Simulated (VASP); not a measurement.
Data:

```
CELL_PARAMETERS angstrom
      4.11119     0.00000     0.00000
      0.00000     4.11119     0.00000
      0.00000     0.00000     4.11119
ATOMIC_POSITIONS crystal
  Sr 0.50000 0.50000 0.50000
  Sn 0.00000 0.00000 0.00000
  O  0.50000 0.00000 0.00000
  O  0.00000 0.50000 0.00000
  O  0.00000 0.00000 0.50000
```

The numbers are results of modified Becke-Johnson potential (mBJ) with spin-orbit coupling, VASP's PBE PAW potentials (set 64) (plane waves; VASP), not measurements. Run with 500 eV cut-off, 4×4×4 Γ-centred mesh, Gaussian smearing of 0.050 eV, potentials Sr_sv Sn_d O.

mBJ is a potential without an energy functional, so only the levels count.

Task: Estimate the band gap (over mesh and band path) with the smallest direct gap where there is one.

Result: 
The band gap (over mesh and band path) comes out as 2.71 eV. The smallest direct gap (over mesh and band path) is 3.49 eV.

The structure comes from a computed database's SrSnO3 entry (Pm-3m); how it stands against other phases isn't given here. It was relaxed first. The cell's shape comes from a PBE relaxation.
